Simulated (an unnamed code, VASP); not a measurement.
# Rb2N: VASP beside the unnamed code

```xyz
6
Lattice="0.0000 5.6513 5.6513 5.6513 0.0000 5.6513 5.6513 5.6513 0.0000" Properties=species:S:1:pos:R:3 pbc="T T T"
N     0.0000    0.0000    0.0000
N     2.8257    2.8257    2.8257
Rb    1.4128    1.4128    1.4128
Rb    1.4128    4.2385    4.2385
Rb    4.2385    4.2385    1.4128
Rb    4.2385    1.4128    4.2385
```

Alike in both runs: task single point; functional PBE; k mesh 5 × 5 × 5; occupations methfessel-paxton of order 1, width 0.0315 eV; no spin polarisation.

|  | VASP | unnamed code |
| --- | --- | --- |
| version | VASP 6.6.1 | unnamed code |
| potentials or method | VASP PAW PBE potentials, release 64 (N, Rb_sv) | PAW plane waves |
| plane-wave cutoff (eV) | 520 | 420 |
| valence electrons in the cell | 46 | 46 |

```csv
,VASP,unnamed code,unnamed code less VASP
pressure (GPa),3.7,3.6,-0.11
```
